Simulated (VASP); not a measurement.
Output of a VASP run:

### OSZICAR
```
       N       E                     dE             d eps       ncg     rms          rms(c)
DAV:   1     0.601289859020E+03    0.60129E+03   -0.27741E+04  1496   0.224E+03
DAV:   2     0.425012043455E+02   -0.55879E+03   -0.53509E+03  1657   0.532E+02
DAV:   3    -0.230751541334E+02   -0.65576E+02   -0.64764E+02  1698   0.193E+02
DAV:   4    -0.245131775113E+02   -0.14380E+01   -0.14359E+01  1719   0.312E+01
DAV:   5    -0.245269190663E+02   -0.13742E-01   -0.13741E-01  1698   0.293E+00    0.138E+01
DAV:   6    -0.213903736371E+02    0.31365E+01   -0.94834E+00  2360   0.493E+01    0.796E+00
DAV:   7    -0.215437876362E+02   -0.15341E+00   -0.25450E+00  1516   0.112E+01    0.513E+00
DAV:   8    -0.216021797013E+02   -0.58392E-01   -0.86054E-01  2324   0.206E+01    0.218E+00
DAV:   9    -0.215206616085E+02    0.81518E-01   -0.26405E-01  2606   0.161E+01    0.333E-01
DAV:  10    -0.215263581347E+02   -0.56965E-02   -0.86272E-02  2199   0.424E+00    0.315E-01
DAV:  11    -0.215260225022E+02    0.33563E-03   -0.11866E-02  2023   0.195E+00    0.119E-01
DAV:  12    -0.215263692665E+02   -0.34676E-03   -0.29784E-03  1537   0.390E-01    0.513E-02
DAV:  13    -0.215263262685E+02    0.42998E-04   -0.14193E-04  1847   0.332E-01    0.138E-02
DAV:  14    -0.215263249057E+02    0.13628E-05   -0.45774E-05  1785   0.228E-01    0.981E-03
DAV:  15    -0.215263246786E+02    0.22710E-06   -0.22714E-05  2217   0.119E-01    0.357E-03
DAV:  16    -0.215263249200E+02   -0.24140E-06   -0.17883E-06  1961   0.218E-02    0.145E-03
DAV:  17    -0.215263249883E+02   -0.68317E-07   -0.29483E-07  1523   0.565E-03
   1 F= -.21526325E+02 E0= -.21526325E+02  d E =-.215263E+02
       N       E                     dE             d eps       ncg     rms          rms(c)
DAV:   1    -0.215270390155E+02   -0.71410E-03   -0.20915E-01  1488   0.349E+00    0.237E-01
DAV:   2    -0.215273042489E+02   -0.26523E-03   -0.85065E-03  1782   0.764E-01    0.135E-01
DAV:   3    -0.215270074346E+02    0.29681E-03   -0.19183E-04  2236   0.192E-01    0.426E-02
DAV:   4    -0.215269873724E+02    0.20062E-04   -0.10846E-04  2023   0.971E-02    0.894E-03
DAV:   5    -0.215269890118E+02   -0.16394E-05   -0.18659E-05  1628   0.374E-02    0.323E-03
DAV:   6    -0.215269887650E+02    0.24678E-06   -0.83081E-07  1656   0.857E-03    0.133E-03
DAV:   7    -0.215269887891E+02   -0.24085E-07   -0.11961E-07  1096   0.407E-03
   2 F= -.21526989E+02 E0= -.21526989E+02  d E =-.663801E-03
       N       E                     dE             d eps       ncg     rms          rms(c)
DAV:   1    -0.215278139274E+02   -0.82516E-03   -0.12177E+00  1488   0.843E+00    0.570E-01
DAV:   2    -0.215293821847E+02   -0.15683E-02   -0.49651E-02  1775   0.184E+00    0.327E-01
DAV:   3    -0.215276547746E+02    0.17274E-02   -0.10994E-03  2244   0.463E-01    0.102E-01
DAV:   4    -0.215275396550E+02    0.11512E-03   -0.64211E-04  2015   0.234E-01    0.218E-02
DAV:   5    -0.215275490753E+02   -0.94202E-05   -0.10977E-04  1621   0.900E-02    0.814E-03
DAV:   6    -0.215275474480E+02    0.16273E-05   -0.53010E-06  1766   0.261E-02    0.409E-03
DAV:   7    -0.215275477897E+02   -0.34170E-06   -0.11467E-06  1635   0.929E-03    0.193E-03
DAV:   8    -0.215275478613E+02   -0.71595E-07   -0.22377E-07  1168   0.450E-03
   3 F= -.21527548E+02 E0= -.21527548E+02  d E =-.122287E-02
```

OUTCAR:
```
------------------------ aborting loop because EDIFF is reached ----------------------------------------
  FORCE on cell =-STRESS in cart. coord.  units (eV):
  Direction    XX          YY          ZZ          XY          YZ          ZX
  --------------------------------------------------------------------------------------
  Total        1.2389142      1.2389142      1.2324099      0.0000000      0.0000000      0.0000000
  in kB       26.5274823     26.5274823     26.3882127      0.0000000      0.0000000      0.0000000
  external PRESSURE =      26.4810591 kB  Pullay stress =       0.0000000 kB
  volume of cell :       74.83
      direct lattice vectors                 reciprocal lattice vectors
     4.830909183 -0.000000000  0.000000000     0.207000372  0.000000000  0.000000000
    -0.000000000  4.830909183  0.000000000     0.000000000  0.207000372  0.000000000
     0.000000000  0.000000000  3.206254788     0.000000000  0.000000000  0.311890372
 POSITION                                       TOTAL-FORCE (eV/Angst)
 -----------------------------------------------------------------------------------
      4.83091     -0.00000      0.00000        -0.000000      0.000000     -0.000000
      2.41545      2.41545      1.60313        -0.000000      0.000000     -0.000000
      1.46824      1.46824      0.00000         0.004666      0.004666      0.000000
      3.88370      0.94721      1.60313         0.004666     -0.004666     -0.000000
      0.94721      3.88370      1.60313        -0.004666      0.004666     -0.000000
      3.36267      3.36267      0.00000        -0.004666     -0.004666     -0.000000
 -----------------------------------------------------------------------------------
    total drift:                                0.000000     -0.000000     -0.000000
  FREE ENERGIE OF THE ION-ELECTRON SYSTEM (eV)
  ---------------------------------------------------
  free  energy   TOTEN  =       -21.5275478613 eV

  energy  without entropy=      -21.5275478613  energy(sigma->0) =      -21.52754786

 reached required accuracy - stopping structural energy minimisation
```
(Selected blocks of OUTCAR.)

### POSCAR
```
ZnF2
1
    4.8424655309     0.0000000000     0.0000000000
    0.0000000000     4.8424655309     0.0000000000
    0.0000000000     0.0000000000     3.1909698540
Zn F
2 4
Direct
  0.0000000000   0.0000000000   0.0000000000
  0.5000000000   0.5000000000   0.5000000000
  0.3050597937   0.3050597937   0.0000000000
  0.8050597937   0.1949402063   0.5000000000
  0.1949402063   0.8050597937   0.5000000000
  0.6949402063   0.6949402063   0.0000000000
```

Task: Write an INCAR and KPOINTS that could have produced this output.

Result: This is not unique; one that fits is the input of the run itself, RPBE GGA, plane waves, VASP's PBE PAW potentials (set 64).

### INCAR
```
# general
SYSTEM  = ZnF2
PREC    = Accurate
ENCUT   = 520   # plane-wave cut-off (eV)
LREAL   = .FALSE.
LASPH   = .TRUE.

# electronic loop
EDIFF   = 1E-7   # SCF stop (eV)
NELM    = 100
ALGO    = Normal
LMAXMIX = 4

# smearing
ISMEAR  = 0   # Gaussian
SIGMA   = 0.05

# functional
GGA     = RP

# ions
IBRION  = 2
NSW     = 30
ISIF    = 4   # ions and shape, fixed volume
EDIFFG  = -0.01   # ionic stop

# output
LWAVE   = .FALSE.
LCHARG  = .FALSE.
```

KPOINTS:
```
Automatic mesh
0
Gamma
5 5 7
0 0 0
```

POTCAR, in this order: Zn F (PBE.64 set). Program: vasp_std.

The compound is ZnF2 in the rutile structure. This cell is one point of a volume scan, at 0.97 of the reference volume. Symmetry was kept, so distortions that lower it aren't found.
